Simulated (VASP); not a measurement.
```
CELL_PARAMETERS angstrom
      0.00000     2.40822     2.40822
      2.40822     0.00000     2.40822
      2.40822     2.40822     0.00000
ATOMIC_POSITIONS crystal
  B  0.00000 0.00000 0.00000
  As 0.25000 0.25000 0.25000
```

These are PBE GGA, VASP's PBE PAW potentials (set 64) (plane waves; VASP) values and carry that method's errors. Settings: 600 eV cut-off, 10×10×10 Γ-centred mesh, Gaussian smearing of 0.050 eV, potentials B As.

Stress in GPa, positive for a compressed cell; the cube axes lie along x, y and z, and the ions stay on their sites.

| strain | σxx | σyy | σzz |
|---|---|---|---|
| none | 0.00 | 0.00 | 0.00 |
| εxx = -0.5 %, εyy = -0.5 %, εzz = -0.5 % | 2.04 | 2.04 | 2.04 |
| εzz = -1.0 % | 0.68 | 0.68 | 2.69 |
| εxx = +2.0 %, εzz = +2.0 % | -6.06 | -2.32 | -6.06 |
| εxx = -1.0 %, εyy = -1.0 %, εzz = -1.0 % | 4.23 | 4.23 | 4.23 |

**Question.** Fit C11 and C12 to these rows, and predict the stress for εxx = +4.0 %, εyy = +4.0 %, εzz = +4.0 %.

**Answer.** Least squares on Δσ_i = −C11 ε_i − C12 (ε_j + ε_k) over all components shown gives C11 = 255 GPa and C12 = 65 GPa, and so σxx, σyy, σzz = -15.44, -15.44, -15.44 GPa. The run gave -12.11, -12.11, -12.11 GPa; the difference holds the non-linear terms and numerical noise.

Left out are shears, moved atoms, failed runs and, from the fit, strains over 2.5 %.

The compound is BAs in the zinc blende structure.
